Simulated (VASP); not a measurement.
A convergence study with VASP on CdS (wurtzite): one setting is varied, all else stays as given below, so the limit is that of these other settings.

```
CdS
1.0
    2.07000    -3.58534     0.00000
    2.07000     3.58534     0.00000
    0.00000     0.00000     6.72000
Cd S
2 2
Direct
  0.66667   0.33333   0.50000
  0.33333   0.66667   0.00000
  0.66667   0.33333   0.87700
  0.33333   0.66667   0.37700
```

All values below come from PBEsol GGA, VASP's PBE PAW potentials (set 64) (plane waves; VASP). The tightest run used: 550 eV cut-off, 15×15×9 Γ-centred mesh, tetrahedra with Blöchl corrections, potentials Cd S.

The settings run are 3×3×2 mesh; 4×4×2 mesh; 5×5×3 mesh; 6×6×3 mesh; 7×7×4 mesh; 8×8×5 mesh; 9×9×5 mesh; 10×10×6 mesh; 11×11×6 mesh; 12×12×7 mesh; 13×13×7 mesh; 14×14×8 mesh; 15×15×9 mesh. From which on does the energy per atom stay within 0.01 eV/atom of the tightest run?

From 4×4×2 mesh on: it is off by 0.0098 there and by no more than 0.01 in any finer run, while 3×3×2 mesh is off by 0.0432.
```
setting       E (eV/atom)  pressure (GPa)  irreducible k-points  difference judged (eV/atom)
------------  -----------  --------------  --------------------  ---------------------------
3×3×2 mesh        -3.3653            0.17                     6                       0.0432
4×4×2 mesh        -3.3987           -0.12                     8                       0.0098
5×5×3 mesh        -3.4057           -0.16                    10                       0.0028
6×6×3 mesh        -3.4073           -0.18                    14                       0.0011
7×7×4 mesh        -3.4082           -0.16                    24                       0.0003
8×8×5 mesh        -3.4083           -0.17                    30                       0.0001
9×9×5 mesh        -3.4084           -0.17                    36                       0.0001
10×10×6 mesh      -3.4084           -0.16                    56                       0.0000
11×11×6 mesh      -3.4084           -0.18                    64                       0.0000
12×12×7 mesh      -3.4084           -0.15                    76                       0.0000
13×13×7 mesh      -3.4084           -0.16                    84                       0.0000
14×14×8 mesh      -3.4084           -0.16                   120                       0.0000
15×15×9 mesh      -3.4084           -0.16                   135                       0.0000
```

The compound is CdS in the wurtzite structure. The cell was not relaxed at this level.
